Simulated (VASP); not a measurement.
Output of a VASP run:

OSZICAR:
```
       N       E                     dE             d eps       ncg     rms          rms(c)
DAV:   1     0.167827686144E+03    0.16783E+03   -0.10430E+04 28646   0.145E+03
DAV:   2    -0.135166658510E+02   -0.18134E+03   -0.17489E+03 33210   0.497E+02
DAV:   3    -0.233741367254E+02   -0.98575E+01   -0.94926E+01 40259   0.983E+01
DAV:   4    -0.239614851377E+02   -0.58735E+00   -0.58219E+00 43004   0.240E+01
DAV:   5    -0.239838962894E+02   -0.22411E-01   -0.22380E-01 42402   0.353E+00    0.122E+01
DAV:   6    -0.207159943985E+02    0.32679E+01   -0.16614E+01 46705   0.380E+01    0.462E+00
DAV:   7    -0.205296170597E+02    0.18638E+00   -0.10253E+00 43549   0.108E+01    0.255E+00
DAV:   8    -0.205128745073E+02    0.16743E-01   -0.19999E-01 40033   0.504E+00    0.803E-01
DAV:   9    -0.205093226831E+02    0.35518E-02   -0.33802E-02 40125   0.209E+00    0.456E-01
DAV:  10    -0.205093447461E+02   -0.22063E-04   -0.20577E-03 42704   0.582E-01    0.141E-01
DAV:  11    -0.205092493053E+02    0.95441E-04   -0.76364E-04 40607   0.282E-01    0.433E-02
DAV:  12    -0.205092476009E+02    0.17043E-05   -0.54592E-05 36635   0.801E-02    0.654E-03
DAV:  13    -0.205092474061E+02    0.19481E-06   -0.33901E-06 34530   0.233E-02
   1 F= -.20509247E+02 E0= -.20509495E+02  d E =0.743832E-03
```

**OUTCAR**
```
------------------------ aborting loop because EDIFF is reached ----------------------------------------
  FORCE on cell =-STRESS in cart. coord.  units (eV):
  Direction    XX          YY          ZZ          XY          YZ          ZX
  --------------------------------------------------------------------------------------
  Total       -1.5971000     -1.5970983     -1.5971009      0.0000065      0.0000016      0.0000079
  in kB     -114.0009864   -114.0008665   -114.0010523      0.0004664      0.0001112      0.0005610
  external PRESSURE =    -114.0009684 kB  Pullay stress =       0.0000000 kB
  volume of cell :       22.45
      direct lattice vectors                 reciprocal lattice vectors
     0.000000000  2.238900000  2.238900000    -0.223323954  0.223323954  0.223323954
     2.238900000  0.000000000  2.238900000     0.223323954 -0.223323954  0.223323954
     2.238900000  2.238900000  0.000000000     0.223323954  0.223323954 -0.223323954
  FREE ENERGIE OF THE ION-ELECTRON SYSTEM (eV)
  ---------------------------------------------------
  free  energy   TOTEN  =       -20.5092474061 eV

  energy  without entropy=      -20.5099912383  energy(sigma->0) =      -20.50949535
```
(Selected blocks of OUTCAR.)

POSCAR:
```
NbN
1
    0.0000000000     2.2389000000     2.2389000000
    2.2389000000     0.0000000000     2.2389000000
    2.2389000000     2.2389000000     0.0000000000
Nb N
1 1
Direct
  0.0000000000   0.0000000000   0.0000000000
  0.5000000000   0.5000000000   0.5000000000
```

Write an INCAR and KPOINTS that could have produced this output.

One answer among several that fit: the input of the run itself, PBE GGA, plane waves, VASP's PBE PAW potentials (set 64).

**INCAR**
```
SYSTEM=NbN
PREC=Accurate; ENCUT=520; LREAL=.FALSE.
LASPH=.TRUE.; ISYM=0
EDIFF=1E-6; NELM=100; ALGO=Normal
LMAXMIX=4
ISMEAR=1; SIGMA=0.1
GGA=PE
ISIF=2
LWAVE=.FALSE.; LCHARG=.FALSE.
```

File KPOINTS:
```
Automatic mesh
0
Gamma
13 13 13
0 0 0
```

POTCAR, in this order: Nb_sv N (PBE.64 set). Program: vasp_std.

The compound is NbN in the rock salt structure, the cubic δ form, which competes with hexagonal ones. The cell was not relaxed at this level. The run is one of a series of settings (ISYM = 0 against the base run), some of them coarse on purpose. VASP warned that the highest band is occupied, so more bands are needed.
